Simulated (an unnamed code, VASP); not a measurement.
# In2S3 (alpha-In2S3 ferroelectric layer monolayer): VASP beside the unnamed code, part 2 of 2

Wanted: the spread between two codes on one cell, functional and k mesh. Of the first pair: The structure shown is the start of the unnamed-code relaxation below; VASP solves that cell, so the two are compared at the walk's first step.

VASP 6.6.1 and the unnamed code.

So far: The starting structure; the unnamed code: relaxation, PBE with D3(BJ); VASP: single point, PBE with D3(BJ), start cell, pair 1.

### Step 3. VASP: single point, PBE with D3(BJ), start cell, pair 1 (continued)

Level of this step: PBE with D3(BJ); plane waves and PAW (S, In_d) (VASP).

Numbers of over 12 decimals in the logs are rounded to 6 here.

OUTCAR, selected parts (step 3):

```text
ion  position               nearest neighbor table
   1  0.000  0.000  0.425-   4 2.59   4 2.59   4 2.59
   2  0.333  0.667  0.509-   4 2.47   5 2.82   5 2.82   5 2.82
   3  0.000  0.000  0.575-   5 2.60   5 2.60   5 2.60
   4  0.333  0.667  0.453-   2 2.47   1 2.59   1 2.59   1 2.59
   5  0.667  0.333  0.547-   3 2.60   3 2.60   3 2.60   2 2.82   2 2.82   2 2.82

  LATTYP: Found a hexagonal cell.
 ALAT       =     3.9400000000
 C/A-ratio  =    11.2246360406

 Subroutine GETGRP returns: Found  6 space group operations
 (whereof  6 operations were pure point group operations)

The static configuration has the point symmetry C_3v.

 Found     19 irreducible k-points:

   k-points           NKPTS =     19   k-points in BZ     NKDIM =     19   number of bands    NBANDS=     28

   dimension x,y,z NGX =    28 NGY =   28 NGZ =  288
   dimension x,y,z NGXF=    56 NGYF=   56 NGZF=  576

   ENCUT  =  400.0 eV  29.40 Ry    5.42 a.u.   6.43  6.43 72.12*2*pi/ulx,y,z

   NELECT =      44.0000    total number of electrons

 k-points in reciprocal lattice and weights: Automatic mesh
   0.00000000  0.00000000  0.00000000       0.007
   0.08333333  0.00000000  0.00000000       0.042
   0.16666667  0.00000000  0.00000000       0.042
   0.25000000  0.00000000  0.00000000       0.042
   0.33333333  0.00000000  0.00000000       0.042
   0.41666667 -0.00000000  0.00000000       0.042
   0.50000000  0.00000000  0.00000000       0.021
   0.08333333  0.08333333  0.00000000       0.042
   0.16666667  0.08333333  0.00000000       0.083
[...]
0.33333333  0.25000000  0.00000000       0.083
   0.33333333  0.33333333  0.00000000       0.014

 dipolmoment           0.000000      0.000000      0.095743 electrons x Angstroem

 average (electrostatic) potential at core
       1 -95.4451       2 -94.5606       3 -94.1493       4-105.2400       5-104.3029

 E-fermi :  -3.5658

 k-point     1 :       0.0000    0.0000    0.0000
  band No.  band energies     occupation
    ...
     18      -5.1085      2.00000
     19      -4.5255      2.00000
     20      -4.5255      2.00000
     21      -4.2528      2.00000
     22      -4.2528      2.00000
     23      -3.0798      0.00012
     24      -1.6584      0.00000
     25       0.0339      0.00000
     26       1.0045      0.00000
     27       1.2190      0.00000
    ...

 k-point     2 :       0.0833    0.0000    0.0000
  band No.  band energies     occupation
    ...
     18      -5.2108      2.00000
     19      -4.7797      2.00000
     20      -4.6673      2.00000
     21      -4.4371      2.00000
     22      -4.2112      2.00000
     23      -2.8126      0.00000
     24      -1.3900      0.00000
     25       0.2966      0.00000
     26       0.7594      0.00000
     27       1.2245      0.00000
    ...

 k-point     3 :       0.1667    0.0000    0.0000
  band No.  band energies     occupation
    ...
     18      -5.7124      2.00000
     19      -5.1355      2.00000
     20      -4.9468      2.00000
     21      -4.6877      2.00000
     22      -4.1936      1.99999
     23      -2.3600      0.00000
     24      -1.0361      0.00000
     25       0.1010      0.00000
     26       0.8985      0.00000
     27       1.3238      0.00000
    ...

 Edisp (eV)   -1.11232

  Total      -2.65996    -2.65996    -4.01156    -0.00000     0.00000     0.00000
  in kB      -7.16794    -7.16794   -10.81017    -0.00000     0.00000     0.00000
  external pressure =       -8.38 kB  Pullay stress =        0.00 kB

  energy-cutoff  :      400.00
  volume of cell :      594.55
      direct lattice vectors                 reciprocal lattice vectors
     3.940000000  0.000000000  0.000000000     0.253807107  0.146535605  0.000000000
    -1.970000000  3.412140000  0.000000000     0.000000000  0.293071210  0.000000000
     0.000000000  0.000000000 44.225066000     0.000000000  0.000000000  0.022611611

 POSITION                                       TOTAL-FORCE (eV/Angst)
 -----------------------------------------------------------------------------------
      0.00000      0.00000     18.80000         0.000000     -0.000000      0.710873
     -0.00000      2.27476     22.50837        -0.000000      0.000000     -0.274342
      0.00000      0.00000     25.42507        -0.000000      0.000000     -0.456130
     -0.00000      2.27476     20.03837         0.000000     -0.000000      0.005560
      1.97000      1.13738     24.17507        -0.000000     -0.000000      0.014039
 -----------------------------------------------------------------------------------
    total drift:                               -0.000000     -0.000000     -0.000351

  FREE ENERGIE OF THE ION-ELECTRON SYSTEM (eV)
  ---------------------------------------------------
  free  energy   TOTEN  =       -21.2035578023 eV

  energy  without entropy=      -21.2035567188  energy(sigma->0) =      -21.20355726

 vacuum level on the upper side and lower side of the slab         2.792         1.505

 total charge
# of ion       s       p       d       tot
------------------------------------------
    1        1.355   2.317   0.000   3.672
    2        1.349   2.341   0.000   3.690
    3        1.356   2.321   0.000   3.677
    4        0.791   0.616   9.915  11.323
    5        0.740   0.563   9.931  11.234
--------------------------------------------------
tot          5.591   8.157  19.846  33.595

[... 3 further parts left out ...]
```

### Step 4. Side by side

Known differences besides the potentials themselves: the unnamed code cuts the interaction across the vacuum, VASP repeats the sheet with a dipole correction (LDIPOL); the cutoff is 420 eV in the unnamed code and 400 eV in VASP. Total energies have different zeros and are not compared.

Forces (eV/Å; atoms numbered as in POSCAR):

```
atom       unnamed x, y, z          VASP x, y, z
  S1   0.000, 0.000, 0.713   0.000, 0.000, 0.711
  S2  0.000, 0.000, -0.260  0.000, 0.000, -0.274
  S3  0.000, 0.000, -0.449  0.000, 0.000, -0.456
 In4  0.000, 0.000, -0.003   0.000, 0.000, 0.006
 In5   0.000, 0.000, 0.000   0.000, 0.000, 0.014
```

The forces differ by 5.9 meV/Å r.m.s., which is 2.6 % of the r.m.s. force of 0.229 eV/Å (both taken over all components). Where the cell holds vacuum, a pressure given here is an average over it and none of the material.

### Step 5. The unnamed code: relaxation, PBE with D3(BJ)

This run makes the geometry at which the two programs are then compared.

The structure compared here is the end of the unnamed-code relaxation.

This is the run of step 2 again, met here at its other cell.

### Step 6. VASP: single point, PBE with D3(BJ), relaxed cell, pair 2

The same cell, functional, mesh and smearing now go to VASP, with its own data sets.

Input file INCAR:

```
SYSTEM = In2S3
PREC = Accurate
ENCUT = 400
EDIFF = 1E-06
NELM = 120
ISMEAR = -1
SIGMA = 0.05
LREAL = .FALSE.
ALGO = Normal
GGA = PE
IVDW = 12
NBANDS = 28
LORBIT = 11
LWAVE = .FALSE.
LCHARG = .FALSE.
ISIF = 2
LDIPOL = .TRUE.
IDIPOL = 3
DIPOL = 0.5 0.5 0.502
LVHAR = .TRUE.
LASPH = .TRUE.
GGA_COMPAT = .FALSE.
EFERMI = MIDGAP
NELMDL = -8
KPAR = 2
```

Input file POSCAR:

```
In2S3
1.0
    3.8817803132      0.0000000000      0.0000000000
   -1.9408901566      3.3617203631      0.0000000000
    0.0000000000      0.0000000000     44.2250659216
S In
3 2
Direct
    0.0000000000      0.0000000000      0.4280855782
    0.3333333333      0.6666666667      0.5085034868
    0.0000000000      0.0000000000      0.5726509904
    0.3333333333      0.6666666667      0.4543494661
    0.6666666667      0.3333333333      0.5450981358
```

Input file KPOINTS:

```
Automatic mesh
0
Gamma
12 12 1
0 0 0
```

PAW data sets: S and In_d (PBE family, release 64).

Launch:

```sh
$ mpirun -np 2 vasp_std
```

Output:

```text
[... set-up lines as in an earlier step ...]
 entering main loop
       N       E                     dE             d eps       ncg     rms          rms(c)
DAV:   1     0.317437379811E+03    0.31744E+03   -0.15162E+04  1352   0.964E+02
DAV:   2     0.212671730121E+02   -0.29617E+03   -0.29242E+03  1416   0.269E+02
DAV:   3    -0.199659082231E+02   -0.41233E+02   -0.41030E+02  1348   0.118E+02
DAV:   4    -0.213951075917E+02   -0.14292E+01   -0.14264E+01  1404   0.272E+01
[...]
DAV:  27    -0.201423957268E+02   -0.15309E-05   -0.13982E-08   740   0.874E-04    0.638E-04
DAV:  28    -0.201423974847E+02   -0.17578E-05   -0.35523E-08   796   0.776E-04    0.221E-04
DAV:  29    -0.201423977032E+02   -0.21850E-06   -0.42107E-09   724   0.462E-04
   1 F= -.21319351E+02 E0= -.21319351E+02  d E =-.370348E-06
```

From OUTCAR (step 6):

```text
 Edisp (eV)   -1.17695

  Total      -0.07559    -0.07559    -0.07393    -0.00000     0.00000     0.00000
  in kB      -0.20984    -0.20984    -0.20525    -0.00000     0.00000     0.00000
  external pressure =       -0.21 kB  Pullay stress =        0.00 kB

 POSITION                                       TOTAL-FORCE (eV/Angst)
 -----------------------------------------------------------------------------------
      0.00000      0.00000     18.93211        -0.000000     -0.000000     -0.004772
     -0.00000      2.24115     22.48860         0.000000     -0.000000     -0.018762
      0.00000      0.00000     25.32553         0.000000     -0.000000     -0.007384
     -0.00000      2.24115     20.09364        -0.000000      0.000000      0.017055
      1.94089      1.12057     24.10700         0.000000      0.000000      0.013862
 -----------------------------------------------------------------------------------
    total drift:                               -0.000001     -0.000000      0.001274

  FREE ENERGIE OF THE ION-ELECTRON SYSTEM (eV)
  ---------------------------------------------------
  free  energy   TOTEN  =       -21.3193512883 eV

  energy  without entropy=      -21.3193509179  energy(sigma->0) =      -21.31935110

[... 1 part as in an earlier step ...]

[... 2 further parts left out ...]
[key lines of the parts left out:]
E-fermi :  -3.3932
```

### Step 7. Comparison

Both answers:

| quantity | unnamed code | VASP | difference |
| --- | --- | --- | --- |
| gap on the k mesh (eV) | 1.228 | 1.229 | -0.001 |

The largest component of a force difference here is 22 meV/Å. A gap on the mesh is an upper bound, since the band edges may lie between its points. Where the cell holds vacuum, a pressure given here is an average over it and none of the material.

### Step 8. What came out

| Property | Result |
| --- | --- |
| r.m.s. force difference (single point, PBE with D3(BJ), start cell, pair 1) | 2.6 % of the r.m.s. force |
| difference in gap on the k mesh (single point, PBE with D3(BJ), relaxed cell, pair 2) | -0.0011 eV |
| r.m.s. force difference (single point, PBE with D3(BJ), relaxed cell, pair 2) | 8.8 meV/Å |

What this shows: The r.m.s. force difference is 2.6 % of the r.m.s. force (single point, PBE with D3(BJ), start cell, pair 1), within the 3 % picked in this series as the mark of a large difference. Such differences can come from data sets, numerical settings and the points named under the comparisons, not from the functional's error against experiment.

[Lines on the potential files, build, host, timing and source positions are cut from VASP's logs without a mark.]

[Logs are printed without paths, hosts, clocks, repeated set-up lines and the standing remarks that a program may print on its own settings, such as how far it seeks lower states.]

[Hosts, paths, dates, database ids (printed as entryN), source tags and the programs' standing remarks are cut or masked in the printed files.]

[VASP runs that did not converge can be left out without a line of their own.]
